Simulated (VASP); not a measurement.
Calculation: PBE GGA, VASP's PBE PAW potentials (set 64) (plane waves; VASP).

VASP ran on this input.

### INCAR
```
# general
SYSTEM  = ZrN
PREC    = Accurate
ENCUT   = 400
LREAL   = F
LASPH   = T

# electronic loop
EDIFF   = 1E-6
NELM    = 100
ALGO    = Normal
LMAXMIX = 4

# smearing
ISMEAR  = -1
SIGMA   = 0.05

# functional
GGA     = PE

# ions
ISIF    = 2

# output
LWAVE   = F
LCHARG  = F
```

**POSCAR**
```
ZrN
1
    0.0000000000     2.2931230000     2.2931230000
    2.2931230000     0.0000000000     2.2931230000
    2.2931230000     2.2931230000     0.0000000000
Zr N
1 1
Direct
  0.5000000000   0.5000000000   0.5000000000
  0.0000000000   0.0000000000   0.0000000000
```

KPOINTS:
```
Automatic
0
gamma
 8 8 8
0 0 0
```

POTCAR, in this order: Zr_sv N (PBE.64 set). Program: vasp_std.

The run wrote:

OUTCAR:
```
 ion  position               nearest neighbor table
   1  0.500  0.500  0.500-   2 2.29   2 2.29   2 2.29   2 2.29   2 2.29   2 2.29
   2  0.000  0.000  0.000-   1 2.29   1 2.29   1 2.29   1 2.29   1 2.29   1 2.29
  LATTYP: Found a face centered cubic cell.
 ALAT       =     4.5862460000
 Subroutine PRICEL returns:
 Original cell was already a primitive cell.
 Subroutine GETGRP returns: Found 48 space group operations
The static configuration has the point symmetry O_h .
The dynamic configuration has the point symmetry O_h .
 Subroutine INISYM returns: Found 48 space group operations
 Subroutine IBZKPT returns following result:
 Found     29 irreducible k-points:

 Following reciprocal coordinates:
            Coordinates               Weight
  0.000000  0.000000  0.000000      1.000000
  0.125000  0.000000  0.000000      8.000000
  0.250000  0.000000  0.000000      8.000000
  0.375000  0.000000  0.000000      8.000000
  0.500000  0.000000  0.000000      4.000000
  0.125000  0.125000  0.000000      6.000000
  0.250000  0.125000  0.000000     24.000000
  0.375000  0.125000  0.000000     24.000000
  0.500000  0.125000  0.000000     24.000000
 -0.375000  0.125000  0.000000     24.000000
 -0.250000  0.125000  0.000000     24.000000
 -0.125000  0.125000  0.000000     12.000000
  0.250000  0.250000  0.000000      6.000000
  0.375000  0.250000  0.000000     24.000000
  0.500000  0.250000  0.000000     24.000000
 -0.375000  0.250000  0.000000     24.000000
 -0.250000  0.250000  0.000000     12.000000
  0.375000  0.375000  0.000000      6.000000
  0.500000  0.375000  0.000000     24.000000
 -0.375000  0.375000  0.000000     12.000000
  0.500000  0.500000  0.000000      3.000000
  0.375000  0.250000  0.125000     24.000000
  0.500000  0.250000  0.125000     48.000000
 -0.375000  0.250000  0.125000     24.000000
...
```

**OSZICAR**
```
       N       E                     dE             d eps       ncg     rms          rms(c)
DAV:   1     0.898693882823E+02    0.89869E+02   -0.79349E+03   696   0.114E+03
DAV:   2    -0.172235080401E+02   -0.10709E+03   -0.10271E+03   840   0.317E+02
DAV:   3    -0.237051814010E+02   -0.64817E+01   -0.64569E+01  1216   0.668E+01
DAV:   4    -0.238124477015E+02   -0.10727E+00   -0.10725E+00   836   0.657E+00
DAV:   5    -0.238135226789E+02   -0.10750E-02   -0.10746E-02   984   0.612E-01    0.221E+01
DAV:   6    -0.204494446801E+02    0.33641E+01   -0.17479E+01   828   0.329E+01    0.939E+00
DAV:   7    -0.203775932556E+02    0.71851E-01   -0.11205E+00   888   0.813E+00    0.632E+00
DAV:   8    -0.203631650843E+02    0.14428E-01   -0.21825E-01   804   0.411E+00    0.102E+00
DAV:   9    -0.203578337033E+02    0.53314E-02   -0.51898E-02   884   0.148E+00    0.426E-01
DAV:  10    -0.203576239768E+02    0.20973E-03   -0.46623E-03   792   0.756E-01    0.227E-01
DAV:  11    -0.203575815622E+02    0.42415E-04   -0.33738E-04   776   0.219E-01    0.410E-02
DAV:  12    -0.203575785196E+02    0.30427E-05   -0.84125E-06  1024   0.270E-02    0.394E-03
DAV:  13    -0.203575788706E+02   -0.35105E-06   -0.53582E-07   488   0.820E-03
   1 F= -.20357579E+02 E0= -.20352733E+02  d E =-.969165E-02
```

OUTCAR:
```
------------------------ aborting loop because EDIFF is reached ----------------------------------------
  FORCE on cell =-STRESS in cart. coord.  units (eV):
  Direction    XX          YY          ZZ          XY          YZ          ZX
  --------------------------------------------------------------------------------------
  Total       -0.1564411     -0.1564411     -0.1564411      0.0000000      0.0000000      0.0000000
  in kB      -10.3932044    -10.3932044    -10.3932044      0.0000000      0.0000000      0.0000000
  external PRESSURE =     -10.3932044 kB  Pullay stress =       0.0000000 kB
  volume of cell :       24.12
      direct lattice vectors                 reciprocal lattice vectors
     0.000000000  2.293123000  2.293123000    -0.218043254  0.218043254  0.218043254
     2.293123000  0.000000000  2.293123000     0.218043254 -0.218043254  0.218043254
     2.293123000  2.293123000  0.000000000     0.218043254  0.218043254 -0.218043254
  FREE ENERGIE OF THE ION-ELECTRON SYSTEM (eV)
  ---------------------------------------------------
  free  energy   TOTEN  =       -20.3575788706 eV

  energy  without entropy=      -20.3478872222  energy(sigma->0) =      -20.35273305
```
(Selected blocks of OUTCAR.)

At this cut-off the stress carries a Pulay error, which pulls relaxed volumes low.

The structure comes from a computed database's ZrN entry; how it stands against other phases isn't given here. The cell was not relaxed at this level, and its volume differs by -5.9 % from the start's. The electron count is odd and the run is not spin-polarised, which forces a metal.
